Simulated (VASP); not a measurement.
Entries from a set of simulations; values are calculated unless marked as measured.

### A slab model of 1T-GeClI monolayer

The cell holds 3 atoms: 1 I, 1 Ge and 1 Cl. Cell: a = 4.133 Å, b = 4.133 Å, c = 20.301 Å, α = 90.0°, β = 90.0°, γ = 120.0°. Vacuum lies along c.

```xyz
3
Lattice="4.1332 0.0000 0.0000 -2.0666 3.5795 0.0000 0.0000 0.0000 20.3008" Properties=species:S:1:pos:R:3
I     2.0666    1.1932    8.5657
Ge    0.0000    0.0000   10.4049
Cl    0.0000    2.3863   11.7366
```

| Item | Value |
| --- | --- |
| method | PBE; plane waves and PAW (I, Ge, Cl) (and 1 further level or step) |
| program | VASP 6.6.1 |
| settings of one run | PAW datasets (I, Ge, Cl), PAW release PBE 64, 12×12×1 k-mesh, ENCUT 400 eV, ISMEAR -1, SIGMA 0.05 eV |
| notes | Values taken over the cell’s volume include its vacuum. Semilocal band edges put the ionisation potential too low and the gap too small. Spin-orbit coupling is left out, which matters for the heavy elements here. |
| ionisation potential of the clean slab | 6.89 eV |
| polarisability per area of the slab or monolayer | 0.385 Å |

The ionisation potential is 6.89 eV at the upper face and 6.24 eV at the lower. The atom that ends on top (Cl) moved outwards by 0.44 Å, counted from the mean of all atoms.

Measured cost of this study's runs, whether or not they are used above (VASP, PBE, GeICl, 3 atoms, k-mesh 12×12×1), all on 2 MPI ranks of AMD EPYC 7R43 (Zen 3), shared host:

| run | cutoff | runs | wall time |
| --- | --- | --- | --- |
| cell relaxation | 400 eV | 1 | 2.4 min |
| SCF and DOS | 300 eV | 1 | 28 s |
| SCF | 300 eV | 3 | 18 s to 1.7 min each |

[Lines on the potential files, build, host, timing and source positions are cut from VASP's logs without a mark.]

[Logs are printed without paths, hosts, clocks, repeated set-up lines and the standing remarks that a program may print on its own settings, such as how far it seeks lower states.]

[Hosts, paths, dates, database ids (printed as entryN), source tags and the programs' standing remarks are cut or masked in the printed files.]

[Runs that stopped without an error message from VASP are left out.]

[In band tables of VASP the shares of atoms and orbitals are scaled to a sum of 1 inside the atoms' spheres.]
